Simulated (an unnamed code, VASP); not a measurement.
# Cross-check of In2O3 (partly crystallised In2O3) between VASP and the unnamed code, part 2 of 2

One calculation is typed for both programs; each brings its own data sets. How far apart do they land? The cell is taken from a series of runs on this material, whose earlier steps may have relaxed, scaled, displaced or heated it; both programs get it as it stands.

VASP 6.6.1 and the unnamed code.

So far. Step 2 (unnamed code: single point, PBE): The run ends at a pressure of -2.21 GPa, with forces up to 1.1 eV/Å.

### 3. VASP: single point, PBE

Level of this step: PBE; plane waves and PAW (In_d, O) (VASP).

The same cell, functional, mesh and smearing now go to VASP, with its own data sets.

Lines of VASP's logs that name or quote its potential files are left out.

The input, INCAR:

```
SYSTEM = In2O3
PREC = Accurate
ENCUT = 600
EDIFF = 1E-06
NELM = 120
ISMEAR = -1
SIGMA = 0.05
LREAL = Auto
ALGO = Normal
GGA = PE
NBANDS = 440
LORBIT = 11
LWAVE = .FALSE.
LCHARG = .FALSE.
ISIF = 2
LASPH = .TRUE.
GGA_COMPAT = .FALSE.
EFERMI = MIDGAP
NCORE = 2
```

The input, POSCAR:

```
In2O3
1.0
   10.5614200000      0.0000000000      0.0000000000
    0.0000000000     10.5614200000      0.0000000000
    0.0000000000      0.0000000000     10.5614200000
In O
34 51
Direct
    0.0886100000      0.8254500000      0.9927900000
    0.1758500000      0.5674000000      0.8453300000
    0.7288700000      0.5309700000      0.5245800000
    0.9321500000      0.6485500000      0.2247600000
    0.8002000000      0.6370500000      0.8760500000
    0.9600400000      0.3204600000      0.6644600000
    0.1679200000      0.3492000000      0.3534400000
    0.9432900000      0.0725600000      0.1558000000
    0.9780500000      0.6785100000      0.5798700000
    0.3435500000      0.5931800000      0.5750300000
    0.1454300000      0.1064600000      0.8657100000
    0.4942900000      0.7826800000      0.3191300000
    0.7316500000      0.9542900000      0.4314800000
    0.2649100000      0.0771400000      0.2068700000
    0.5503500000      0.4409600000      0.8328900000
    0.0493600000      0.3751300000      0.0446100000
    0.3550000000      0.3349000000      0.0793200000
    0.6146000000      0.1136300000      0.2231900000
    0.4475100000      0.7297400000      0.9634600000
    0.0656600000      0.0792500000      0.4887700000
    0.8202200000      0.3153000000      0.3542100000
    0.6762000000      0.4780000000      0.1567100000
    0.2810500000      0.3055200000      0.6993600000
    0.6159600000      0.7849600000      0.6834900000
    0.7862300000      0.2505300000      0.9337200000
    0.1715100000      0.8328800000      0.3519800000
    0.2665300000      0.5894800000      0.2063500000
    0.2408100000      0.8508300000      0.7176800000
    0.7193000000      0.8818700000      0.0484400000
    0.6413200000      0.1800600000      0.6514700000
    0.8630100000      0.9738800000      0.7396300000
    0.4648200000      0.3356400000      0.4220900000
    0.4500500000      0.0896300000      0.9187900000
    0.3830500000      0.0434100000      0.5098400000
    0.2306500000      0.4902800000      0.0278300000
    0.9312000000      0.4880500000      0.5659600000
    0.4173900000      0.7702400000      0.6520400000
    0.2013200000      0.9977900000      0.0292900000
    0.2881100000      0.1806700000      0.3938700000
    0.9919300000      0.7405000000      0.3949700000
    0.5264100000      0.5047000000      0.5257200000
    0.8456800000      0.3638500000      0.1050600000
    0.5833900000      0.6449800000      0.8414700000
    0.4475600000      0.6772000000      0.1544700000
    0.8379700000      0.1755700000      0.7464100000
    0.3369200000      0.0219700000      0.7629100000
    0.1169300000      0.1826200000      0.6679300000
    0.9188300000      0.8858300000      0.0938600000
    0.0559200000      0.9298800000      0.8043200000
    0.5659500000      0.0806200000      0.4253300000
    0.6457100000      0.9031100000      0.2379600000
    0.0682100000      0.3956200000      0.8237400000
    0.7762000000      0.8415100000      0.8590700000
    0.4464000000      0.2305400000      0.6029800000
    0.6638400000      0.9811400000      0.6553100000
    0.9045200000      0.9707500000      0.5434400000
    0.8105500000      0.1132400000      0.3065000000
    0.3011600000      0.2405200000      0.8982300000
    0.7325700000      0.0941700000      0.0526900000
    0.3086300000      0.6790100000      0.3908800000
    0.0867000000      0.0152700000      0.2937200000
    0.2043200000      0.9357400000      0.5333300000
    0.7577100000      0.4367500000      0.8433500000
    0.5277700000      0.9100000000      0.9675400000
    0.2615400000      0.7479900000      0.8976900000
    0.3560500000      0.9295800000      0.3138200000
    0.5289200000      0.4270100000      0.0304200000
    0.1576600000      0.6693600000      0.6625500000
    0.3589000000      0.4843600000      0.7645600000
    0.7625400000      0.6504200000      0.0838600000
    0.3521000000      0.4167700000      0.2724400000
    0.7910900000      0.6758100000      0.6603100000
    0.1712900000      0.2555100000      0.1611100000
    0.6206600000      0.3162300000      0.2807100000
    0.0000200000      0.6496300000      0.9184000000
    0.0684500000      0.4916000000      0.2402100000
    0.1417600000      0.7419200000      0.1708400000
    0.4393000000      0.1491500000      0.1207600000
    0.9865400000      0.1774900000      0.9817000000
    0.0015500000      0.2616800000      0.4295500000
    0.5842000000      0.2291400000      0.8411600000
    0.6305100000      0.7776400000      0.4700200000
    0.7296800000      0.3203600000      0.5382700000
    0.2463000000      0.4172600000      0.5301100000
    0.7830000000      0.5255400000      0.3277100000
```

The input, KPOINTS:

```
Automatic mesh
0
Gamma
1 1 1
0 0 0
```

The projector-augmented-wave data sets are In_d and O (PBE family, release 64).

On the command line:

```bash
> mpirun -np 8 vasp_gam
```

Numbers of over 12 decimals in the logs are rounded to 6 here.

The program printed:

```text
[banner, memory and clock lines left out]
running    8 mpi-ranks, on    1 nodes
[...]
LDA part: xc-table for (Slater+PW92), standard interpolation
 POSCAR, INCAR and KPOINTS ok, starting setup
[...]
entering main loop
       N       E                     dE             d eps       ncg     rms          rms(c)
DAV:   1     0.192585074353E+05    0.19259E+05   -0.34442E+05   880   0.300E+03
DAV:   2     0.538837887382E+04   -0.13870E+05   -0.13359E+05   880   0.938E+02
DAV:   3     0.508959518512E+03   -0.48794E+04   -0.46134E+04   888   0.406E+02
DAV:   4    -0.490102424359E+03   -0.99906E+03   -0.96440E+03  1200   0.181E+02
[...]
DAV:  17    -0.460051697082E+03   -0.81249E-06   -0.28503E-05  1256   0.177E-02    0.431E-02
DAV:  18    -0.460051696781E+03    0.30101E-06   -0.18194E-05   992   0.134E-02    0.102E-02
DAV:  19    -0.460051695917E+03    0.86332E-06   -0.73255E-06   960   0.107E-02
   1 F= -.46005170E+03 E0= -.46001238E+03  d E =-.786273E-01
```

Hardware: 8 MPI ranks of AMD EPYC 7R43 (Zen 3), shared host.

OUTCAR, selected parts (step 3):

```text
  FREE ENERGIE OF THE ION-ELECTRON SYSTEM (eV)
  ---------------------------------------------------
  free  energy   TOTEN  =      -460.0516959172 eV

  energy  without entropy=     -459.9730686267  energy(sigma->0) =     -460.01238227
```

The run ends at a pressure of -1.98 GPa, with forces up to 1.1 eV/Å.

### 4. Side by side

Known differences besides the potentials themselves: the cutoff is 420 eV in the unnamed code and 600 eV in VASP (PREC = Accurate, projectors in real space). Total energies have different zeros and are not compared.

The two programs side by side:

| quantity | unnamed code | VASP | difference |
| --- | --- | --- | --- |
| pressure (GPa) | -2.21 | -1.98 | -0.24 |
| gap on the k mesh (eV) | 0.272 | 0.262 | +0.010 |

Forces on 10 of the 85 atoms, those with the largest forces and the largest differences (eV/Å; atoms numbered as in POSCAR):

| atom | unnamed code x, y, z | VASP x, y, z |
| --- | --- | --- |
| In3 | -0.787, -0.235, 0.364 | -0.807, -0.231, 0.372 |
| In4 | 0.407, -0.196, -0.086 | 0.376, -0.182, -0.128 |
| In5 | 0.824, -0.645, 0.297 | 0.819, -0.655, 0.282 |
| In21 | 0.211, -0.607, -0.065 | 0.226, -0.592, -0.083 |
| In22 | -0.296, -0.059, -0.691 | -0.331, -0.067, -0.684 |
| In24 | -0.831, 0.509, -0.225 | -0.811, 0.503, -0.211 |
| In33 | 0.043, -0.586, -0.247 | 0.066, -0.590, -0.241 |
| In34 | 0.027, 0.008, -0.265 | 0.037, -0.025, -0.227 |
| O48 | -0.028, -0.284, 0.325 | -0.023, -0.338, 0.319 |
| O70 | 0.395, 0.231, 0.451 | 0.396, 0.261, 0.455 |

The forces differ by 15 meV/Å r.m.s., which is 6.2 % of the r.m.s. force of 0.233 eV/Å (both taken over all components). A gap on the mesh is an upper bound, since the band edges may lie between its points.

### 5. Results

| Property | Result |
| --- | --- |
| r.m.s. force difference (single point, PBE) | 6.2 % of the r.m.s. force |

What this shows: The r.m.s. force difference is 6.2 % of the r.m.s. force (single point, PBE), beyond the 3 % picked in this series as the mark of a large difference. What causes the difference of the single point, PBE pair stays open here. How closely two codes agree says nothing of how well the functional describes the real material.

[Lines on the potential files, build, host, timing and source positions are cut from VASP's logs without a mark.]

[Logs are printed without paths, hosts, clocks, repeated set-up lines and the standing remarks that a program may print on its own settings, such as how far it seeks lower states.]

[Hosts, paths, dates, database ids (printed as entryN), source tags and the programs' standing remarks are cut or masked in the printed files.]

[VASP runs that did not converge can be left out without a line of their own.]
